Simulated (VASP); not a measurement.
All values below come from LDA (Ceperley-Alder, Perdew-Zunger), VASP's LDA PAW potentials (set 64) (plane waves; VASP).

VASP ran on this input.

File KPOINTS:
```
Automatic
0
G
  14 14 14
```

INCAR:
```
SYSTEM = YN
PREC = Accurate
ENCUT = 620
EDIFF = 1E-6
NELM = 100
ALGO = Normal
LREAL = .FALSE.
LASPH = .TRUE.
ISMEAR = 1
SIGMA = 0.1
LMAXMIX = 4
LWAVE = .FALSE.
LCHARG = .FALSE.
IBRION = 2
ISIF = 3
NSW = 40
EDIFFG = -0.02
PSTRESS = 450
```

### POSCAR
```
YN
1
    0.0000000000     2.2752297238     2.2752297238
    2.2752297238    -0.0000000000     2.2752297238
    2.2752297238     2.2752297238     0.0000000000
Y N
1 1
Direct
  1.0000000000   0.0000000000   1.0000000000
  0.5000000000   0.5000000000   0.5000000000
```

POTCAR, in this order: Y_sv N (LDA.64 set). Program: vasp_std.

The run wrote:

**OUTCAR**
```
 ion  position               nearest neighbor table
   1  0.000  0.000  0.000-   2 2.28   2 2.28   2 2.28   2 2.28   2 2.28   2 2.28
   2  0.500  0.500  0.500-   1 2.28   1 2.28   1 2.28   1 2.28   1 2.28   1 2.28
  LATTYP: Found a face centered cubic cell.
 ALAT       =     4.5504594476
 Subroutine PRICEL returns:
 Original cell was already a primitive cell.
 Subroutine GETGRP returns: Found 48 space group operations
The static configuration has the point symmetry O_h .
The dynamic configuration has the point symmetry O_h .
 Subroutine INISYM returns: Found 48 space group operations
 Subroutine IBZKPT returns following result:
 Found    104 irreducible k-points:

 Following reciprocal coordinates:
            Coordinates               Weight
  0.000000  0.000000  0.000000      1.000000
  0.071429  0.000000  0.000000      8.000000
  0.142857  0.000000  0.000000      8.000000
  0.214286  0.000000  0.000000      8.000000
  0.285714  0.000000  0.000000      8.000000
  0.357143  0.000000  0.000000      8.000000
  0.428571  0.000000  0.000000      8.000000
  0.500000  0.000000  0.000000      4.000000
  0.071429  0.071429  0.000000      6.000000
...
```

### OSZICAR
```
       N       E                     dE             d eps       ncg     rms          rms(c)
DAV:   1     0.653686134957E+02    0.65369E+02   -0.10009E+04  2504   0.158E+03
DAV:   2    -0.195602915429E+02   -0.84929E+02   -0.77323E+02  3164   0.286E+02
DAV:   3    -0.229372421966E+02   -0.33770E+01   -0.33540E+01  3272   0.491E+01
DAV:   4    -0.230280876279E+02   -0.90845E-01   -0.90780E-01  3072   0.765E+00
DAV:   5    -0.230316943046E+02   -0.36067E-02   -0.36061E-02  3376   0.111E+00    0.504E+01
DAV:   6    -0.195018499443E+02    0.35298E+01   -0.16720E+01  2820   0.336E+01    0.478E+01
DAV:   7    -0.193564519644E+02    0.14540E+00   -0.11678E+00  3144   0.846E+00    0.315E+01
DAV:   8    -0.193501151939E+02    0.63368E-02   -0.19390E-01  3696   0.378E+00    0.621E+00
DAV:   9    -0.193454683940E+02    0.46468E-02   -0.16075E-02  3020   0.101E+00    0.998E-01
DAV:  10    -0.193455261214E+02   -0.57727E-04   -0.20876E-03  2780   0.487E-01    0.234E-01
DAV:  11    -0.193455059530E+02    0.20168E-04   -0.18212E-04  3004   0.142E-01    0.916E-02
DAV:  12    -0.193455028640E+02    0.30891E-05   -0.98398E-06  3156   0.320E-02    0.436E-02
DAV:  13    -0.193455028137E+02    0.50242E-07   -0.11327E-06  1996   0.103E-02
   1 F= -.12729317E+02 E0= -.12729325E+02  d E =-.127293E+02
```

File OUTCAR:
```
------------------------ aborting loop because EDIFF is reached ----------------------------------------
  FORCE on cell =-STRESS in cart. coord.  units (eV):
  Direction    XX          YY          ZZ          XY          YZ          ZX
  --------------------------------------------------------------------------------------
  Total        6.6058081      6.6058081      6.6058081      0.0000000      0.0000000      0.0000000
  in kB      449.2941713    449.2941713    449.2941713      0.0000000      0.0000000      0.0000000
  external PRESSURE =      -0.7058287 kB  Pullay stress =     450.0000000 kB
  volume of cell :       23.56
      direct lattice vectors                 reciprocal lattice vectors
     0.000000000  2.275229724  2.275229724    -0.219758029  0.219758029  0.219758029
     2.275229724  0.000000000  2.275229724     0.219758029 -0.219758029  0.219758029
     2.275229724  2.275229724  0.000000000     0.219758029  0.219758029 -0.219758029
 POSITION                                       TOTAL-FORCE (eV/Angst)
 -----------------------------------------------------------------------------------
      0.00000      0.00000      0.00000         0.000000      0.000000      0.000000
      2.27523      2.27523      2.27523         0.000000      0.000000      0.000000
 -----------------------------------------------------------------------------------
    total drift:                                0.000000      0.000000      0.000000
  FREE ENERGIE OF THE ION-ELECTRON SYSTEM (eV)
  ---------------------------------------------------
  free  energy   TOTEN  =       -19.3455028137 eV

  energy  without entropy=      -19.3455256928  energy(sigma->0) =      -19.34551044
  enthalpy is  TOTEN    =       -12.7293171290 eV   P V=        6.6161856847

 reached required accuracy - stopping structural energy minimisation
```
(Selected blocks of OUTCAR.)

OUTCAR:
```
 val. band max:        5.2390447198   @ k =   0.5000   0.5000   0.0000

 cond. band min:       5.3466033985   @ k =   0.0000   0.0000   0.0000


 Fermi energy:         5.2438491557

 k-point     1 :       0.0000    0.0000    0.0000
  band No.  band energies     occupation
      1     -34.3877      2.00000
      2     -13.8488      2.00000
      3     -13.8488      2.00000
      4     -13.8488      2.00000
      5      -7.8499      2.00000
      6       5.3466     -0.05551
      7       5.3466     -0.05551
      8       5.3466     -0.05551
      9       8.6858      0.00000
     10       8.6858      0.00000
     11       8.6858      0.00000
     12      11.3035      0.00000

 k-point     2 :       0.0714    0.0000    0.0000
  band No.  band energies     occupation
      1     -34.3726      2.00000
      2     -14.0094      2.00000
      3     -13.8564      2.00000
      4     -13.8564      2.00000
      5      -7.6699      2.00000
      6       4.9808      2.00126
      7       5.0950      2.05629
      8       5.0950      2.05629
      9       8.7499      0.00000
     10       8.8509      0.00000
     11       8.8509      0.00000
     12      11.6669      0.00000

 k-point     3 :       0.1429    0.0000    0.0000
  band No.  band energies     occupation
      1     -34.3298      2.00000
      2     -14.4200      2.00000
      3     -13.8774      2.00000
      4     -13.8774      2.00000
      5      -7.2018      2.00000
      6       4.1204      2.00000
      7       4.5106      2.00000
      8       4.5106      2.00000
      9       8.9119      0.00000
     10       9.3052      0.00000
     11       9.3052      0.00000
     12      12.6096      0.00000

 k-point     4 :       0.2143    0.0000    0.0000
  band No.  band energies     occupation
      1     -34.2672      2.00000
      2     -14.9404      2.00000
      3     -13.9074      2.00000
      4     -13.9074      2.00000
      5      -6.5888      2.00000
      6       3.1056      2.00000
...
```

The compound is YN in the rock salt structure. It was relaxed first under an external pressure of 45 GPa.
